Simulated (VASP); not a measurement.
VASP runs on CdI₂ (space group P-3m1) share one base input (PBE GGA, plane waves, VASP's PBE PAW potentials (set 64)) and change the settings named in each case.

File POSCAR:
```
CdI2
4.2464560
  1.0000000000   0.0000000000   0.0000000000
 -0.5000000000   0.8660254575   0.0000000000
  0.0000000000   0.0000000000   8.4797916192
Cd I
5 10
direct
  0.6666670000   0.3333330000   0.8001500000
  0.3333330000   0.6666670000   0.1998500000
  0.0000000000   0.0000000000   0.4000600000
  0.0000000000   0.0000000000   0.5999400000
  0.0000000000   0.0000000000   0.0000000000
  0.6666670000   0.3333330000   0.9526800000
  0.3333330000   0.6666670000   0.0473200000
  0.6666670000   0.3333330000   0.1525600000
  0.3333330000   0.6666670000   0.8474400000
  0.3333330000   0.6666670000   0.4473100000
  0.6666670000   0.3333330000   0.5526900000
  0.6666670000   0.3333330000   0.3526800000
  0.3333330000   0.6666670000   0.6473200000
  0.0000000000   0.0000000000   0.7528000000
  0.0000000000   0.0000000000   0.2472000000
```

### KPOINTS
```
Automatic mesh
0
Gamma
7 7 1
0 0 0
```

**INCAR**
```
# general
SYSTEM   =  CdI2
PREC     =  Accurate
ENCUT    =  300
LREAL    =  Auto
LASPH    =  T

# electronic loop
EDIFF    =  1E-6
NELM     =  100
ALGO     =  Normal
LMAXMIX  =  4

# smearing
ISMEAR   =  0
SIGMA    =  0.01

# functional
GGA      =  PE

# ions
ISIF     =  2

# output
LWAVE    =  F
LCHARG   =  F
```

POTCAR, in this order: Cd I (PBE.64 set). Program: vasp_std.

```csv
change,E(σ→0) (eV/atom),pressure (GPa)
base run,-1.8362,1.74
"GGA_COMPAT = .FALSE., LNONCOLLINEAR = .TRUE., LSORBIT = .TRUE., MAGMOM = 0.0 0.0 0.0 0.0 0.0 0.0 0.0 0.0 0.0 0.0 0.0 0.0 0.0 0.0 0.0 0.0 0.0 0.0 0.0 0.0 0.0 0.0 0.0 0.0 0.0 0.0 0.0 0.0 0.0 0.0 0.0 0.0 0.0 0.0 0.0 0.0 0.0 0.0 0.0 0.0 0.0 0.0 0.0 0.0 0.0, program vasp_ncl",-1.9365,?
NBANDS = 73,-1.8362,1.74
ISYM = 0,-1.8362,1.74
ENCUT = 180,-1.2157,-43.81
EDIFF = 1E-05,-1.8362,1.75
IVDW = 10,-2.1313,0.18
```

Question: What belongs in the gaps?

Answer: 
- GGA_COMPAT = .FALSE., LNONCOLLINEAR = .TRUE., LSORBIT = .TRUE., MAGMOM = 0.0 0.0 0.0 0.0 0.0 0.0 0.0 0.0 0.0 0.0 0.0 0.0 0.0 0.0 0.0 0.0 0.0 0.0 0.0 0.0 0.0 0.0 0.0 0.0 0.0 0.0 0.0 0.0 0.0 0.0 0.0 0.0 0.0 0.0 0.0 0.0 0.0 0.0 0.0 0.0 0.0 0.0 0.0 0.0 0.0, program vasp_ncl, pressure (GPa): 1.83

Energies of different potentials or functionals have different zeros.  Unless said otherwise, spin-orbit coupling is left out, though it shifts the bands of the heavy elements here.

Left out are runs that ran out of time, are held back, or changed the cell or the kind of run, fixed moments of cells without a moment, rows past the twelfth, gaps on odd meshes, pressures of charged cells and columns that move by less than the noise.

The structure comes from a computed database's CdI2 entry; how it stands against other phases isn't given here. The cell was not relaxed at this level, its lattice was scaled by up to 2.5 %.
